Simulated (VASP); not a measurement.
OSZICAR of a VASP run on Mn3Pt (space group Pm-3m):

**OSZICAR**
```
       N       E                     dE             d eps       ncg     rms          rms(c)
DAV:   1     0.435262956647E+03    0.43526E+03   -0.20480E+04  3096   0.125E+03
DAV:   2    -0.100026951225E+02   -0.44527E+03   -0.42119E+03  2881   0.397E+02
DAV:   3    -0.351537513865E+02   -0.25151E+02   -0.24205E+02  2927   0.107E+02
DAV:   4    -0.355783365662E+02   -0.42459E+00   -0.42330E+00  3018   0.139E+01
DAV:   5    -0.355849938650E+02   -0.66573E-02   -0.66569E-02  2957   0.180E+00    0.232E+01
DAV:   6    -0.340347365993E+02    0.15503E+01   -0.24795E+01  2909   0.462E+01    0.157E+01
DAV:   7    -0.334381563569E+02    0.59658E+00   -0.17265E+01  3308   0.319E+01    0.823E+00
DAV:   8    -0.328820766318E+02    0.55608E+00   -0.10720E+00  3028   0.972E+00    0.306E+00
DAV:   9    -0.328853146789E+02   -0.32380E-02   -0.24819E-01  2893   0.311E+00    0.234E+00
DAV:  10    -0.329063032498E+02   -0.20989E-01   -0.38597E-02  2920   0.147E+00    0.161E+00
DAV:  11    -0.329116703436E+02   -0.53671E-02   -0.27880E-02  3003   0.141E+00    0.551E-01
DAV:  12    -0.329132575881E+02   -0.15872E-02   -0.48007E-03  2928   0.519E-01    0.264E-01
DAV:  13    -0.329133159147E+02   -0.58327E-04   -0.12165E-03  2901   0.311E-01    0.982E-02
DAV:  14    -0.329133374865E+02   -0.21572E-04   -0.67335E-05  2905   0.669E-02    0.413E-02
DAV:  15    -0.329133351113E+02    0.23751E-05   -0.12752E-05  2719   0.263E-02    0.982E-03
DAV:  16    -0.329133337204E+02    0.13910E-05   -0.25930E-06  2155   0.144E-02    0.388E-03
DAV:  17    -0.329133342942E+02   -0.57384E-06   -0.27869E-07  1436   0.435E-03
   1 F= -.32913334E+02 E0= -.32812369E+02  d E =-.201931E+00  mag=     9.7547
```

### Question
Which electronic solver shows in the log?

### Answer
It is blocked Davidson (ALGO = Normal, or the opening steps of other solvers). The INCAR had ALGO = Normal.

### Question
How was spin treated?

### Answer
Collinear spin (ISPIN = 2): the summary line carries one mag value, 9.75 μB in the cell.

### Question
Can the final energy be trusted as converged?

### Answer
The calculation finished and met its thresholds. It stopped with EDIFF = 1E-6, NELM = 100 (PBE GGA, plane waves, VASP's PBE PAW potentials (set 64)).  The moments were started parallel, and other spin orders were not tried in this run.

The structure comes from a measured Mn3Pt entry of the Crystallography Open Database, whose conditions weren't checked. The cell was not relaxed at this level.
